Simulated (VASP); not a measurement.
OSZICAR of a VASP run on Mo (bcc):

### OSZICAR
```
       N       E                     dE             d eps       ncg     rms          rms(c)
DAV:   1     0.854029726645E+02    0.85403E+02   -0.80293E+03  7793   0.124E+03
DAV:   2    -0.103547829365E+02   -0.95758E+02   -0.92418E+02  8437   0.331E+02
DAV:   3    -0.115823300959E+02   -0.12275E+01   -0.12193E+01  8816   0.375E+01
DAV:   4    -0.115853807181E+02   -0.30506E-02   -0.30503E-02  8517   0.223E+00
DAV:   5    -0.115853974310E+02   -0.16713E-04   -0.16713E-04  8861   0.158E-01    0.149E+01
DAV:   6    -0.110142433611E+02    0.57115E+00   -0.10141E+00  8401   0.122E+01    0.409E+00
DAV:   7    -0.109372364963E+02    0.77007E-01   -0.20561E-01  9026   0.515E+00    0.923E-01
DAV:   8    -0.109335380754E+02    0.36984E-02   -0.39723E-03  8083   0.910E-01    0.171E-01
DAV:   9    -0.109336012293E+02   -0.63154E-04   -0.10226E-04  9063   0.139E-01    0.745E-02
DAV:  10    -0.109336086086E+02   -0.73793E-05   -0.11486E-05  8254   0.447E-02    0.747E-03
DAV:  11    -0.109336088968E+02   -0.28814E-06   -0.32540E-07  9148   0.622E-03    0.109E-03
DAV:  12    -0.109336087807E+02    0.11611E-06   -0.11110E-08  4649   0.133E-03    0.980E-05
DAV:  13    -0.109336087923E+02   -0.11615E-07   -0.55579E-10  4313   0.343E-04
   1 F= -.10933609E+02 E0= -.10933721E+02  d E =0.337273E-03
```

Question: Which electronic solver shows in the log?

Answer: It is blocked Davidson (ALGO = Normal, or the opening steps of other solvers). The INCAR had ALGO = Normal.

Question: Can the final energy be trusted as converged?

Answer: The calculation finished and met its thresholds. It stopped with EDIFF = 1E-7, NELM = 100 (PBE GGA, plane waves, VASP's PBE PAW potentials (set 64)).

The compound is Mo in the bcc structure. This cell was strained or had an atom moved on purpose.
